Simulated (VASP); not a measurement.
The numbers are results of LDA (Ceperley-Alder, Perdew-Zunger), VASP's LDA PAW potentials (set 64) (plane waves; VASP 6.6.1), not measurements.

Input for VASP

File KPOINTS:
```
K-points
0
gamma
5 5 5
```

INCAR:
```
ALGO = Normal
EDIFF = 1E-6
EDIFFG = -0.02
ENCUT = 500
IBRION = 2
ISIF = 3
ISMEAR = 0
LASPH = T
LCHARG = F
LREAL = F
LWAVE = F
NELM = 100
NSW = 40
PREC = Accurate
SIGMA = 0.05
SYSTEM = K2S
```

### POSCAR
```
K2S
1.0
  0.0000000000   3.6022813587   3.6022813587
  3.6022813587   0.0000000000   3.6022813587
  3.6022813587   3.6022813587   0.0000000000
K S
2 1
Cartesian
  1.8011406793   1.8011406793   1.8011406793
  5.4034220380   5.4034220380   5.4034220380
  0.0000000000   0.0000000000   0.0000000000
```

POTCAR, in this order: K_sv S (LDA.64 set). Program: vasp_std.

Output of the run:

### OSZICAR
```
       N       E                     dE             d eps       ncg     rms          rms(c)
DAV:   1     0.167290569636E+03    0.16729E+03   -0.10948E+04   320   0.127E+03
DAV:   2     0.489945776711E+01   -0.16239E+03   -0.15954E+03   336   0.377E+02
DAV:   3    -0.113614510310E+02   -0.16261E+02   -0.16237E+02   584   0.875E+01
DAV:   4    -0.117841461985E+02   -0.42270E+00   -0.42257E+00   456   0.134E+01
DAV:   5    -0.117982147637E+02   -0.14069E-01   -0.14069E-01   544   0.172E+00    0.599E+00
DAV:   6    -0.105131309865E+02    0.12851E+01   -0.40674E+00   344   0.917E+00    0.515E+00
DAV:   7    -0.104226448566E+02    0.90486E-01   -0.96282E-01   424   0.393E+00    0.422E+00
DAV:   8    -0.104206892371E+02    0.19556E-02   -0.28744E-01   352   0.259E+00    0.909E-01
DAV:   9    -0.104055046177E+02    0.15185E-01   -0.90738E-02   384   0.108E+00    0.507E-01
DAV:  10    -0.104069220172E+02   -0.14174E-02   -0.42865E-03   400   0.342E-01    0.114E-01
DAV:  11    -0.104068146599E+02    0.10736E-03   -0.69984E-04   488   0.925E-02    0.962E-02
DAV:  12    -0.104068434972E+02   -0.28837E-04   -0.14129E-04   384   0.687E-02    0.168E-02
DAV:  13    -0.104068437812E+02   -0.28394E-06   -0.53154E-06   520   0.128E-02
   1 F= -.10406844E+02 E0= -.10406844E+02  d E =-.104068E+02
```

### OUTCAR
```
------------------------ aborting loop because EDIFF is reached ----------------------------------------
  FORCE on cell =-STRESS in cart. coord.  units (eV):
  Direction    XX          YY          ZZ          XY          YZ          ZX
  --------------------------------------------------------------------------------------
  Total       -0.0596588     -0.0596588     -0.0596588     -0.0000000     -0.0000000     -0.0000000
  in kB       -1.0224038     -1.0224038     -1.0224038     -0.0000000     -0.0000000     -0.0000000
  external PRESSURE =      -1.0224038 kB  Pullay stress =       0.0000000 kB
  volume of cell :       93.49
      direct lattice vectors                 reciprocal lattice vectors
     0.000000000  3.602281359  3.602281359    -0.138800929  0.138800929  0.138800929
     3.602281359  0.000000000  3.602281359     0.138800929 -0.138800929  0.138800929
     3.602281359  3.602281359  0.000000000     0.138800929  0.138800929 -0.138800929
  FREE ENERGIE OF THE ION-ELECTRON SYSTEM (eV)
  ---------------------------------------------------
  free  energy   TOTEN  =       -10.4068437812 eV

  energy  without entropy=      -10.4068437812  energy(sigma->0) =      -10.40684378

 reached required accuracy - stopping structural energy minimisation
```
(Selected blocks of OUTCAR.)

The compound is K2S in the antifluorite structure. It was relaxed first, which changed the volume by -8 %.
